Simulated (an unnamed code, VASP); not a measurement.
# Cross-check of Ga2Te2MoS3 (2H-MoTe2 under alpha-Ga2S3 ferroelectric layer, AA') between VASP and the unnamed code, part 2 of 2

Wanted: the spread between two codes on one cell, functional and k mesh. Of the first pair: The structure shown is the start of the unnamed-code relaxation below; VASP solves that cell, so the two are compared at the walk's first step.

VASP 6.6.1 and the unnamed code.

So far: The structure; the unnamed code: relaxation, PBE with D3(BJ).

## 3. VASP: single point, PBE with D3(BJ), start cell, pair 1

Level of this step: PBE with D3(BJ), no spin polarisation; plane waves and PAW (Te, Mo_sv, S, Ga_d) (VASP).

The same cell, functional, mesh and smearing now go to VASP, with its own data sets.

Lines of VASP's logs that name or quote its potential files are left out.

File INCAR:

```
SYSTEM = Ga2Te2MoS3
PREC = Accurate
ENCUT = 400
EDIFF = 1E-06
NELM = 120
ISMEAR = -1
SIGMA = 0.05
LREAL = .FALSE.
ALGO = Normal
GGA = PE
IVDW = 12
NBANDS = 43
LASPH = .TRUE.
LORBIT = 11
LWAVE = .FALSE.
LCHARG = .FALSE.
ISIF = 2
LDIPOL = .TRUE.
IDIPOL = 3
DIPOL = 0.5 0.5 0.508
LVHAR = .TRUE.
GGA_COMPAT = .FALSE.
EFERMI = MIDGAP
NELMDL = -8
KPAR = 2
```

File POSCAR:

```
Ga2Te2MoS3
1.0
    3.6000000000      0.0000000000      0.0000000000
   -1.8000000000      3.1176910000      0.0000000000
    0.0000000000      0.0000000000     57.2283880000
Te Mo S Ga
2 1 3 2
Direct
    0.3333333333      0.6666666667      0.3852982894
    0.3333333333      0.6666666667      0.4512463814
    0.0000000000      0.0000000000      0.4182723267
    0.3333333333      0.6666666667      0.5062889942
    0.0000000000      0.0000000000      0.5656564536
    0.3333333333      0.6666666667      0.6147017106
    0.0000000000      0.0000000000      0.5259908247
    0.6666666667      0.3333333333      0.5928594040
```

File KPOINTS:

```
Automatic mesh
0
Gamma
12 12 1
0 0 0
```

Potentials, in the order of the species: Te, Mo_sv, S and Ga_d (PBE family, release 64).

Started as:

```sh
$ mpirun -np 2 vasp_std
```

Numbers of over 12 decimals in the logs are rounded to 6 here.

The program printed:

```text
[banner, memory and clock lines left out]
running    2 mpi-ranks, on    1 nodes
 distrk:  each k-point on    1 cores,    2 groups
 distr:  one band on    1 cores,    1 groups

 POSCAR found type information on POSCAR TeMoS Ga
 POSCAR found :  4 types and       8 ions
 LDA part: xc-table for (Slater+PW92), standard interpolation
|                                                                             |
|           W    W    AA    RRRRR   N    N  II  N    N   GGGG   !!!           |
|           W    W   A  A   R    R  NN   N  II  NN   N  G    G  !!!           |
|           W    W  A    A  R    R  N N  N  II  N N  N  G       !!!           |
|           W WW W  AAAAAA  RRRRR   N  N N  II  N  N N  G  GGG   !            |
|           WW  WW  A    A  R   R   N   NN  II  N   NN  G    G                |
|           W    W  A    A  R    R  N    N  II  N    N   GGGG   !!!           |
|                                                                             |
|     One of the lattice vectors is very long (>50 A), but AMIN is rather     |
|     large. This can spoil convergence since charge sloshing might occur     |
|     along the long lattice vector. If problems with convergence are         |
|     observed, try to decrease AMIN to a smaller value (e.g. 0.01).          |
|     Note: This warning only applies if the self-consistency cycle is        |
|     used.                                                                   |
|                                                                             |

 POSCAR, INCAR and KPOINTS ok, starting setup
 FFT: planning ... GRIDC
 FFT: planning ... GRID_SOFT
 FFT: planning ... GRID
 WAVECAR not read
 entering main loop
       N       E                     dE             d eps       ncg     rms          rms(c)
DAV:   1     0.550973643910E+03    0.55097E+03   -0.26766E+04  2074   0.112E+03
DAV:   2     0.261550147010E+02   -0.52482E+03   -0.51490E+03  2222   0.292E+02
DAV:   3    -0.368738996088E+02   -0.63029E+02   -0.62389E+02  2078   0.106E+02
DAV:   4    -0.403300089051E+02   -0.34561E+01   -0.34343E+01  2489   0.275E+01
DAV:   5    -0.403929389044E+02   -0.62930E-01   -0.62656E-01  2292   0.358E+00
DAV:   6    -0.403954631421E+02   -0.25242E-02   -0.25226E-02  2462   0.680E-01
DAV:   7    -0.403955137853E+02   -0.50643E-04   -0.50630E-04  2284   0.101E-01
DAV:   8    -0.403955159968E+02   -0.22115E-05   -0.22111E-05  2350   0.187E-02    0.169E+01
DAV:   9    -0.391661398861E+02    0.12294E+01   -0.81750E+00  2169   0.289E+01    0.103E+01
DAV:  10    -0.395146997137E+02   -0.34856E+00   -0.91539E+00  1764   0.138E+01    0.740E+00
DAV:  11    -0.386658582001E+02    0.84884E+00   -0.36787E+00  1836   0.763E+00    0.262E+00
DAV:  12    -0.386846253435E+02   -0.18767E-01   -0.30628E-01  1802   0.277E+00    0.146E+00
DAV:  13    -0.386670554509E+02    0.17570E-01   -0.80302E-02  1913   0.134E+00    0.687E-01
DAV:  14    -0.386664050001E+02    0.65045E-03   -0.13535E-02  2087   0.683E-01    0.330E-01
[...]
DAV:  22    -0.386664001983E+02   -0.65042E-04   -0.17314E-06  1369   0.597E-03    0.388E-03
DAV:  23    -0.386664448881E+02   -0.44690E-04   -0.99186E-07  1183   0.475E-03    0.281E-03
DAV:  24    -0.386665367054E+02   -0.91817E-04   -0.52378E-06  1313   0.497E-03    0.245E-03
DAV:  25    -0.386665696479E+02   -0.32942E-04   -0.48710E-07  1242   0.239E-03    0.200E-03
DAV:  26    -0.386665802700E+02   -0.10622E-04   -0.70295E-07  1177   0.240E-03    0.116E-03
DAV:  27    -0.386665882666E+02   -0.79966E-05   -0.67941E-08  1089   0.118E-03    0.671E-04
DAV:  28    -0.386666002897E+02   -0.12023E-04   -0.27978E-07  1129   0.111E-03    0.635E-04
DAV:  29    -0.386666006045E+02   -0.31485E-06   -0.16675E-08   958   0.658E-04
   1 F= -.41279717E+02 E0= -.41279716E+02  d E =-.293866E-05
```

Hardware: 2 MPI ranks of Intel Xeon Platinum 8259CL at 2.50GHz (Skylake/Cascade Lake), shared host.

Parts of OUTCAR (step 3):

```text
ion  position               nearest neighbor table
   1  0.333  0.667  0.385-   3 2.81   3 2.81   3 2.81
   2  0.333  0.667  0.451-   3 2.81   3 2.81   3 2.81   4 3.15
   3  0.000  0.000  0.418-   1 2.81   1 2.81   1 2.81   2 2.81   2 2.81   2 2.81
   4  0.333  0.667  0.506-   7 2.36   7 2.36   7 2.36   2 3.15
   5  0.000  0.000  0.566-   7 2.27   8 2.60   8 2.60   8 2.60
   6  0.333  0.667  0.615-   8 2.43   8 2.43   8 2.43
   7  0.000  0.000  0.526-   5 2.27   4 2.36   4 2.36   4 2.36
   8  0.667  0.333  0.593-   6 2.43   6 2.43   6 2.43   5 2.60   5 2.60   5 2.60

  LATTYP: Found a hexagonal cell.
 ALAT       =     3.6000000000
 C/A-ratio  =    15.8967744444

 Subroutine GETGRP returns: Found  6 space group operations
 (whereof  6 operations were pure point group operations)

The static configuration has the point symmetry C_3v.

 Found     19 irreducible k-points:

   k-points           NKPTS =     19   k-points in BZ     NKDIM =     19   number of bands    NBANDS=     43

   dimension x,y,z NGX =    24 NGY =   24 NGZ =  378
   dimension x,y,z NGXF=    48 NGYF=   48 NGZF=  756

   ENCUT  =  400.0 eV  29.40 Ry    5.42 a.u.   5.87  5.87 93.33*2*pi/ulx,y,z

   NELECT =      70.0000    total number of electrons

 k-points in reciprocal lattice and weights: Automatic mesh
   0.00000000  0.00000000  0.00000000       0.007
   0.08333333  0.00000000  0.00000000       0.042
   0.16666667  0.00000000  0.00000000       0.042
   0.25000000  0.00000000  0.00000000       0.042
   0.33333333  0.00000000  0.00000000       0.042
   0.41666667  0.00000000  0.00000000       0.042
   0.50000000  0.00000000  0.00000000       0.021
   0.08333333  0.08333333  0.00000000       0.042
   0.16666667  0.08333333  0.00000000       0.083
[...]
0.33333333  0.25000000  0.00000000       0.083
   0.33333333  0.33333333  0.00000000       0.014

 dipolmoment           0.000000      0.000000      0.099248 electrons x Angstroem

 average (electrostatic) potential at core
       1 -96.6034       2 -96.6054       3 -84.0242       4 -94.8259       5 -93.6037
       6 -93.0456       7 -73.5635       8 -72.4212

 E-fermi :  -1.9134

 k-point     1 :       0.0000    0.0000    0.0000
  band No.  band energies     occupation
    ...
     31      -3.1088      2.00000
     32      -3.1088      2.00000
     33      -2.8227      2.00000
     34      -2.7759      2.00000
     35      -2.7759      2.00000
     36      -1.1338      0.00000
     37       0.1631      0.00000
     38       0.3348      0.00000
     39       0.3348      0.00000
     40       0.5222      0.00000
    ...

 k-point     2 :       0.0833    0.0000    0.0000
  band No.  band energies     occupation
    ...
     31      -3.2909      2.00000
     32      -3.1252      2.00000
     33      -3.0898      2.00000
     34      -2.8006      2.00000
     35      -2.7302      2.00000
     36      -0.8295      0.00000
     37      -0.0442      0.00000
     38       0.0403      0.00000
     39       0.3256      0.00000
     40       0.4182      0.00000
    ...

 k-point     3 :       0.1667    0.0000    0.0000
  band No.  band energies     occupation
    ...
     31      -3.5889      2.00000
     32      -3.5613      2.00000
     33      -3.1938      2.00000
     34      -2.8755      2.00000
     35      -2.7450      2.00000
     36      -0.7339      0.00000
     37      -0.5152      0.00000
     38      -0.4371      0.00000
     39      -0.0752      0.00000
     40       0.5419      0.00000
    ...

 Edisp (eV)   -2.61312

  Total      -4.54806    -4.54806    -6.32774    -0.00000    -0.00000     0.00000
  in kB     -11.34462   -11.34462   -15.78381    -0.00000    -0.00000     0.00000
  external pressure =      -12.82 kB  Pullay stress =        0.00 kB

  energy-cutoff  :      400.00
  volume of cell :      642.31
      direct lattice vectors                 reciprocal lattice vectors
     3.600000000  0.000000000  0.000000000     0.277777778  0.160375098  0.000000000
    -1.800000000  3.117691000  0.000000000     0.000000000  0.320750196  0.000000000
     0.000000000  0.000000000 57.228388000     0.000000000  0.000000000  0.017473845

 POSITION                                       TOTAL-FORCE (eV/Angst)
 -----------------------------------------------------------------------------------
     -0.00000      2.07846     22.05000        -0.000000     -0.000000      1.244999
     -0.00000      2.07846     25.82410        -0.000000     -0.000000     -1.851339
      0.00000      0.00000     23.93705         0.000000     -0.000000     -0.088964
     -0.00000      2.07846     28.97410         0.000000     -0.000000      1.014655
      0.00000      0.00000     32.37161        -0.000000     -0.000000     -0.345153
     -0.00000      2.07846     35.17839        -0.000000      0.000000     -0.932099
      0.00000      0.00000     30.10161        -0.000000      0.000000      0.399536
      1.80000      1.03923     33.92839        -0.000000     -0.000000      0.558365
 -----------------------------------------------------------------------------------
    total drift:                                0.000001     -0.000012     -0.000189

  FREE ENERGIE OF THE ION-ELECTRON SYSTEM (eV)
  ---------------------------------------------------
  free  energy   TOTEN  =       -41.2797171875 eV

  energy  without entropy=      -41.2797142488  energy(sigma->0) =      -41.27971572

 vacuum level on the upper side and lower side of the slab         3.972         2.371

 total charge
# of ion       s       p       d       tot
------------------------------------------
    1        1.385   1.938   0.049   3.371
    2        1.396   1.940   0.051   3.388
    3        2.234   6.118   3.864  12.216
    4        1.361   2.355   0.000   3.716
    5        1.347   2.369   0.000   3.716
    6        1.359   2.325   0.000   3.684
    7        0.838   0.724  10.041  11.604
    8        0.779   0.634  10.049  11.463
--------------------------------------------------
tot         10.700  18.404  24.055  53.159

[... 3 further parts left out ...]
```

This run has no spin polarisation, so a moment on Mo, if there is one, isn't seen.

## 4. Side by side

Known differences besides the potentials themselves: the unnamed code cuts the interaction across the vacuum, VASP repeats the sheet with a dipole correction (LDIPOL); the data sets hold 90 valence electrons in the unnamed code (on its default PAW (the set named soft_2) files) and 70 in VASP; the cutoff is 420 eV in the unnamed code and 400 eV in VASP. Total energies have different zeros and are not compared.

Forces (eV/Å; atoms numbered as in POSCAR):

| atom | unnamed code x, y, z | VASP x, y, z |
| --- | --- | --- |
| Te1 | 0.000, 0.000, 1.254 | 0.000, 0.000, 1.245 |
| Te2 | 0.000, 0.000, -1.860 | 0.000, 0.000, -1.851 |
| Mo3 | 0.000, 0.000, -0.088 | 0.000, 0.000, -0.089 |
| S4 | 0.000, 0.000, 1.019 | 0.000, 0.000, 1.015 |
| S5 | 0.000, 0.000, -0.322 | 0.000, 0.000, -0.345 |
| S6 | 0.000, 0.000, -0.932 | 0.000, 0.000, -0.932 |
| Ga7 | 0.000, 0.000, 0.387 | 0.000, 0.000, 0.400 |
| Ga8 | 0.000, 0.000, 0.541 | 0.000, 0.000, 0.558 |

The forces differ by 6.9 meV/Å r.m.s., which is 1.2 % of the r.m.s. force of 0.558 eV/Å (both taken over all components). Where the cell holds vacuum, a pressure given here is an average over it and none of the material.

## 5. The unnamed code: relaxation, PBE with D3(BJ)

This run makes the geometry at which the two programs are then compared.

The structure compared here is the end of the unnamed-code relaxation.

This is the run of step 2 again, met here at its other cell.

## 6. VASP: single point, PBE with D3(BJ), relaxed cell, pair 2

The same cell, functional, mesh and smearing now go to VASP, with its own data sets.

INCAR is that of step 3.

File POSCAR:

```
Ga2Te2MoS3
1.0
    3.5607960968      0.0000000000      0.0000000000
   -1.7803980484      3.0837398775      0.0000000000
    0.0000000000      0.0000000000     57.2283881193
Te Mo S Ga
2 1 3 2
Direct
    0.3333333333      0.6666666667      0.3816421086
    0.3333333333      0.6666666667      0.4443746196
    0.0000000000      0.0000000000      0.4130125481
    0.3333333333      0.6666666667      0.5112284224
    0.0000000000      0.0000000000      0.5685693841
    0.3333333333      0.6666666667      0.6158390670
    0.0000000000      0.0000000000      0.5301276115
    0.6666666667      0.3333333333      0.5955206202
```

KPOINTS is that of step 3.

Started as:

```sh
$ mpirun -np 2 vasp_std
```

The program printed:

```text
[banner, memory and clock lines left out]
running    2 mpi-ranks, on    1 nodes
[...]
LDA part: xc-table for (Slater+PW92), standard interpolation
 [... a notice as in an earlier step ...]

 POSCAR, INCAR and KPOINTS ok, starting setup
[...]
entering main loop
       N       E                     dE             d eps       ncg     rms          rms(c)
DAV:   1     0.536096457030E+03    0.53610E+03   -0.26932E+04  2122   0.113E+03
DAV:   2     0.243954342299E+02   -0.51170E+03   -0.50145E+03  2228   0.288E+02
DAV:   3    -0.372796401759E+02   -0.61675E+02   -0.61070E+02  2067   0.105E+02
DAV:   4    -0.406199259706E+02   -0.33403E+01   -0.33192E+01  2484   0.269E+01
[...]
DAV:  29    -0.390743550576E+02   -0.39372E-05   -0.57371E-08   979   0.159E-03    0.205E-03
DAV:  30    -0.390743589891E+02   -0.39315E-05   -0.11264E-07  1046   0.142E-03    0.796E-04
DAV:  31    -0.390743590493E+02   -0.60230E-07   -0.28880E-08   919   0.970E-04
   1 F= -.41697668E+02 E0= -.41697667E+02  d E =-.129244E-05
```

Parts of OUTCAR (step 6):

```text
 Edisp (eV)   -2.62331

  Total      -0.22444    -0.22444    -0.19123    -0.00000    -0.00000     0.00000
  in kB      -0.57224    -0.57224    -0.48756    -0.00000    -0.00000     0.00000
  external pressure =       -0.54 kB  Pullay stress =        0.00 kB

 POSITION                                       TOTAL-FORCE (eV/Angst)
 -----------------------------------------------------------------------------------
     -0.00000      2.05583     21.84076         0.000000      0.000000     -0.014763
     -0.00000      2.05583     25.43084         0.000000      0.000000      0.015591
      0.00000      0.00000     23.63604         0.000000      0.000000     -0.001709
     -0.00000      2.05583     29.25678        -0.000000     -0.000000     -0.003423
      0.00000      0.00000     32.53831         0.000000      0.000000     -0.034903
     -0.00000      2.05583     35.24348        -0.000000      0.000000     -0.001238
      0.00000      0.00000     30.33835        -0.000000     -0.000000      0.022581
      1.78040      1.02791     34.08069        -0.000000      0.000000      0.017864
 -----------------------------------------------------------------------------------
    total drift:                                0.000000     -0.000000     -0.000445

  FREE ENERGIE OF THE ION-ELECTRON SYSTEM (eV)
  ---------------------------------------------------
  free  energy   TOTEN  =       -41.6976679889 eV

  energy  without entropy=      -41.6976666965  energy(sigma->0) =      -41.69766734

[... 1 part as in an earlier step ...]

[... 2 further parts left out ...]
[key lines of the parts left out:]
E-fermi :  -1.8791
```

## 7. Differences

What differs besides the data sets and the points named for the pairs above, as far as they apply: the data sets hold 90 valence electrons in the unnamed code (on its default PAW (the set named soft_2) files) and 70 in VASP. Total energies have different zeros and are not compared.

Both answers:

| quantity | unnamed code | VASP | difference |
| --- | --- | --- | --- |
| gap on the k mesh (eV) | 1.056 | 1.054 | +0.001 |

The largest component of a force difference here is 36 meV/Å. A gap on the mesh is an upper bound, since the band edges may lie between its points. Where the cell holds vacuum, a pressure given here is an average over it and none of the material.

## 8. Results

```yaml
r_m_s_force_difference_single_point_pbe_with_d3_bj_start_cell_pair_1: 1.2 % of the r.m.s. force
difference_in_gap_on_the_k_mesh_single_point_pbe_with_d3_bj_relaxed_cell_pair_2: 0.0012 eV
r_m_s_force_difference_single_point_pbe_with_d3_bj_relaxed_cell_pair_2: 10 meV/Å
```

In words: The r.m.s. force difference is 10 meV/Å (single point, PBE with D3(BJ), relaxed cell, pair 2), within the 12 meV/Å picked in this series as the mark of a large difference. The data sets hold unlike numbers of valence electrons (90 in the unnamed code and 70 in VASP), so part of the differences may come from the potentials. Such differences can come from data sets, numerical settings and the points named under the comparisons, not from the functional's error against experiment.

[Lines on the potential files, build, host, timing and source positions are cut from VASP's logs without a mark.]

[Logs are printed without paths, hosts, clocks, repeated set-up lines and the standing remarks that a program may print on its own settings, such as how far it seeks lower states.]

[Hosts, paths, dates, database ids (printed as entryN), source tags and the programs' standing remarks are cut or masked in the printed files.]

[VASP runs that did not converge can be left out without a line of their own.]
